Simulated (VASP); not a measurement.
Output of a VASP run:

**OSZICAR**
```
...
DAV:   1    -0.404645933216E+02    0.14909E-04   -0.38928E-03  3552   0.611E-01    0.278E-02
DAV:   2    -0.404646104927E+02   -0.17171E-04   -0.20684E-04  3500   0.113E-01    0.159E-02
DAV:   3    -0.404646097323E+02    0.76033E-06   -0.42206E-06  3124   0.196E-02
  13 F= -.40464610E+02 E0= -.40464610E+02  d E =-.439318E-03  mag=    10.0000
       N       E                     dE             d eps       ncg     rms          rms(c)
DAV:   1    -0.404645442156E+02    0.66277E-04   -0.15477E-02  3556   0.122E+00    0.553E-02
DAV:   2    -0.404646106379E+02   -0.66422E-04   -0.82259E-04  3496   0.225E-01    0.320E-02
DAV:   3    -0.404646067484E+02    0.38895E-05   -0.17771E-05  3748   0.401E-02    0.184E-02
DAV:   4    -0.404646028858E+02    0.38626E-05   -0.34682E-06  3396   0.213E-02    0.918E-03
DAV:   5    -0.404646025783E+02    0.30751E-06   -0.13646E-06  1760   0.953E-03
  14 F= -.40464603E+02 E0= -.40464603E+02  d E =-.432164E-03  mag=    10.0000
       N       E                     dE             d eps       ncg     rms          rms(c)
DAV:   1    -0.404645854016E+02    0.17484E-04   -0.54902E-03  3556   0.729E-01    0.321E-02
DAV:   2    -0.404646098365E+02   -0.24435E-04   -0.29230E-04  3488   0.134E-01    0.187E-02
DAV:   3    -0.404646087325E+02    0.11040E-05   -0.58883E-06  3340   0.231E-02    0.105E-02
DAV:   4    -0.404646074837E+02    0.12489E-05   -0.10057E-06  1760   0.119E-02    0.515E-03
DAV:   5    -0.404646073584E+02    0.12523E-06   -0.69815E-07  1712   0.639E-03
  15 F= -.40464607E+02 E0= -.40464607E+02  d E =-.436944E-03  mag=    10.0000
       N       E                     dE             d eps       ncg     rms          rms(c)
DAV:   1    -0.404642622966E+02    0.34519E-03   -0.51806E-02  3744   0.279E+00    0.137E-01
DAV:   2    -0.404646890404E+02   -0.42674E-03   -0.46156E-03  3500   0.514E-01    0.761E-02
DAV:   3    -0.404646843795E+02    0.46610E-05   -0.11008E-04  3644   0.888E-02    0.396E-02
DAV:   4    -0.404646679382E+02    0.16441E-04   -0.15285E-05  4560   0.419E-02    0.208E-02
DAV:   5    -0.404646654314E+02    0.25069E-05   -0.63546E-06  3572   0.222E-02    0.713E-03
DAV:   6    -0.404646655006E+02   -0.69213E-07   -0.10375E-06  1696   0.103E-02
  16 F= -.40464666E+02 E0= -.40464666E+02  d E =-.581422E-04  mag=    10.0000
       N       E                     dE             d eps       ncg     rms          rms(c)
DAV:   1    -0.404646014187E+02    0.64013E-04   -0.90193E-03  3744   0.116E+00    0.572E-02
DAV:   2    -0.404646756406E+02   -0.74222E-04   -0.80313E-04  3504   0.215E-01    0.317E-02
DAV:   3    -0.404646748437E+02    0.79690E-06   -0.19327E-05  3648   0.376E-02    0.166E-02
DAV:   4    -0.404646719733E+02    0.28703E-05   -0.24005E-06  2700   0.176E-02    0.881E-03
DAV:   5    -0.404646715329E+02    0.44039E-06   -0.14444E-06  1924   0.104E-02
  17 F= -.40464672E+02 E0= -.40464672E+02  d E =-.641745E-04  mag=    10.0000
       N       E                     dE             d eps       ncg     rms          rms(c)
DAV:   1    -0.404646820824E+02   -0.10109E-04   -0.10557E-02  3648   0.110E+00    0.687E-02
DAV:   2    -0.404647011281E+02   -0.19046E-04   -0.74047E-04  3508   0.219E-01    0.363E-02
DAV:   3    -0.404646933295E+02    0.77986E-05   -0.37145E-05  3756   0.708E-02    0.275E-02
DAV:   4    -0.404646921172E+02    0.12123E-05   -0.46090E-06  3108   0.191E-02    0.120E-02
DAV:   5    -0.404646915469E+02    0.57024E-06   -0.54249E-07  1664   0.700E-03
  18 F= -.40464692E+02 E0= -.40464692E+02  d E =-.200140E-04  mag=    10.0000
```

**OUTCAR**
```
------------------------ aborting loop because EDIFF is reached ----------------------------------------
  FORCE on cell =-STRESS in cart. coord.  units (eV):
  Direction    XX          YY          ZZ          XY          YZ          ZX
  --------------------------------------------------------------------------------------
  Total       -0.0141331     -0.0210806     -0.0335147      0.0006843      0.0082826     -0.0100051
  in kB       -0.3153931     -0.4704348     -0.7479140      0.0152708      0.1848344     -0.2232741
  external PRESSURE =      -0.5112473 kB  Pullay stress =       0.0000000 kB
  volume of cell :       71.80
      direct lattice vectors                 reciprocal lattice vectors
     4.714999678  0.000017146  0.001394268     0.212089112 -0.000001164 -0.000067730
     0.000025385  4.717718845 -0.001600972    -0.000000793  0.211966875  0.000075265
     0.001030720 -0.001146058  3.227609205    -0.000091619  0.000105141  0.309826919
 POSITION                                       TOTAL-FORCE (eV/Angst)
 -----------------------------------------------------------------------------------
      2.35803      2.35641      1.61487         0.000921      0.003540     -0.001765
      0.00174      4.71475      3.22486        -0.001546      0.001228      0.001251
      3.28487      3.27353      0.00089         0.007934     -0.004906     -0.001359
      1.42535      1.44696      0.00102        -0.000623      0.000738     -0.002133
      3.78718      0.91241      1.61565        -0.006988      0.000453     -0.004233
      0.93299      3.80514      1.60961         0.000303     -0.001053      0.008239
 -----------------------------------------------------------------------------------
    total drift:                               -0.000099      0.000498     -0.000040
  FREE ENERGIE OF THE ION-ELECTRON SYSTEM (eV)
  ---------------------------------------------------
  free  energy   TOTEN  =       -40.4646915469 eV

  energy  without entropy=      -40.4646915469  energy(sigma->0) =      -40.46469155

 total charge

# of ion       s       p       d       tot
------------------------------------------
    1        0.191   6.186   4.999  11.376
    2        0.191   6.186   4.999  11.377
    3        1.748   4.381   0.000   6.129
    4        1.748   4.381   0.000   6.129
    5        1.748   4.381   0.000   6.129
    6        1.748   4.381   0.000   6.129
--------------------------------------------------
tot          7.373  29.898   9.999  47.269

 magnetization (x)

# of ion       s       p       d       tot
------------------------------------------
    1        0.020   0.020   4.604   4.644
    2        0.020   0.020   4.604   4.644
    3        0.008   0.066   0.000   0.074
    4        0.008   0.066   0.000   0.074
    5        0.008   0.066   0.000   0.074
    6        0.008   0.066   0.000   0.074
--------------------------------------------------
tot          0.072   0.303   9.209   9.584

 reached required accuracy - stopping structural energy minimisation
```
(Selected blocks of OUTCAR.)

### POSCAR
```
MnF2
1
    4.8730600000     0.0000000000     0.0000000000
    0.0000000000     4.8730600000     0.0000000000
    0.0000000000     0.0000000000     3.3104300000
Mn F
2 4
Direct
  0.4974010000   0.4980390000   0.5049580000
  0.0001680000  -0.0053440000  -0.0094620000
  0.6985590000   0.6974220000  -0.0004720000
  0.3011810000   0.3089150000  -0.0008290000
  0.8080540000   0.1919810000   0.4967360000
  0.1946360000   0.8089870000   0.5090680000
```

**Question.** Reconstruct the remaining input files.

**Answer.** This is not unique; one that fits is the input of the run itself, LDA (Ceperley-Alder, Perdew-Zunger) + U (Dudarev), plane waves, VASP's LDA PAW potentials (set 64).

**INCAR**
```
ALGO = Normal
EDIFF = 1E-6
EDIFFG = -0.01
ENCUT = 400
IBRION = 2
ISIF = 3
ISMEAR = 0
ISPIN = 2
LASPH = .TRUE.
LCHARG = .FALSE.
LDAU = .TRUE.
LDAUJ = 0 0
LDAUL = 2 -1
LDAUTYPE = 2
LDAUU = 3.9 0
LMAXMIX = 4
LORBIT = 11
LREAL = .FALSE.
LWAVE = .FALSE.
NELM = 100
NSW = 50
PREC = Accurate
SIGMA = 0.05
SYSTEM = MnF2
```

KPOINTS:
```
K-points
0
Gamma
 3 3 5
```

POTCAR, in this order: Mn_pv F (LDA.64 set). Program: vasp_std. The INCAR's line for the spin-polarised start is left out here.

At this cut-off the stress carries a Pulay error, which pulls relaxed volumes low. Energy and stress use the plane-wave basis of the starting cell. The run has a spin-polarised start. Other spin orders were not tried in this run.

The structure comes from a computed database's MnF2 entry; how it stands against other phases isn't given here. In the starting cell atoms are displaced from their ideal sites. This run relaxes it. The k-mesh is coarse (spacing up to 0.44 per Å, 2π included), so the numbers may not be converged in it. The run is one of a series of settings (EDIFFG = -0.01, IBRION = 2, ISIF = 3, NSW = 50 against the base run), some of them coarse on purpose.
